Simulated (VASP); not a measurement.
Input of a VASP 6.6.1 run:

Contents of INCAR:

```
SYSTEM = Zn3Sb2
PREC = Accurate
ENCUT = 520
EDIFF = 1E-7
ISMEAR = -1
SIGMA = 0.1
LREAL = .FALSE.
LASPH = .TRUE.
NELM = 100
ALGO = Fast
ISIF = 2
LWAVE = .FALSE.
LCHARG = .FALSE.
GGA = CA
NBANDS = 31
```

The input KPOINTS:

```
Automatic mesh
0
Gamma
  5 5 3
  0 0 0.5
```

The input POSCAR:

```
Zn3Sb2
1.0
    4.5840645900     -0.0007727600      0.0002672600
   -2.2927009600      3.9703625800      0.0004584500
    0.0004224200      0.0010810700      7.2472093500
Zn Sb
3 2
Direct
    0.3584000000      0.7057320000      0.6393130000
    0.6747370000      0.3319170000      0.3849940000
    0.9949570000      0.0121130000      0.0168440000
    0.2987780000      0.6621980000      0.2238450000
    0.6649420000      0.3496100000      0.7654330000
```

Potentials or basis: VASP PAW LDA potentials, release 64 (Zn, Sb).

Run with:

```sh
$ cat potpaw_LDA.64/Zn/POTCAR potpaw_LDA.64/Sb/POTCAR > POTCAR
$ mpirun -np 1 vasp_std > vasp.out
```

(1) Estimate the largest force.

(2) Estimate the band gap on the k mesh.

## Answers

(1) 0.312 eV/Å.

(2) none (metal or under the smearing width).

Time and hardware: the LDA single point behind this (5 atoms in its input) took 3.4 min (wall time) on one MPI rank of AMD EPYC 7R13 (Zen 3). The host was shared, so the time is rough.
